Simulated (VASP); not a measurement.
```yaml
crystal:
  lattice:
    - [3.82500, 0.00000, 0.00000]
    - [0.00000, 3.82500, 0.00000]
    - [0.00000, 0.00000, 3.82500]
  atoms:
    - { symbol: Cu, position: [0.00000, 0.50000, 0.50000] }
    - { symbol: Cu, position: [0.50000, 0.00000, 0.50000] }
    - { symbol: Cu, position: [0.50000, 0.50000, 0.00000] }
    - { symbol: Au, position: [0.00000, 0.00000, 0.00000] }
```

The base run (VASP): PBE GGA, plane waves, VASP's PBE PAW potentials (set 64). Settings: 400 eV cut-off, 7×7×7 Γ-centred mesh, first-order Methfessel-Paxton smearing of 0.10 eV, potentials Cu Au.

The base run took about 40 core-seconds. Times come from single runs on busy shared machines, so they are rough: good to a factor of about 2.

Pressures at a finite cut-off, here 400 eV, hold a Pulay part, which wasn't tested here.

```
setting                                                                         cost over the base run  electronic steps  pressure (GPa)
------------------------------------------------------------------------------  ----------------------  ----------------  --------------
base run                                                                                     reference                15           -4.78
GGA = PS                                                                          within a factor of 2                15          -12.23
GGA = 91                                                                          within a factor of 2                15           -4.34
IVDW = 13                                                                         within a factor of 2                15          -10.28
AGGAC = 0.0, GGA = BO, LUSE_VDW = .TRUE., PARAM1 = 0.1833333333, PARAM2 = 0.22           about 2 times                15           -5.04
GGA removed, LMIXTAU = .TRUE., METAGGA = TPSS                                            about 5 times                18          -11.53
GGA removed, LMIXTAU = .TRUE., METAGGA = SCAN                                            about 6 times                21          -14.05
```

Left out are runs that failed, have no time on record or changed the cell.

The compound is Cu3Au in the L1_2 structure. The cell was not relaxed at this level.
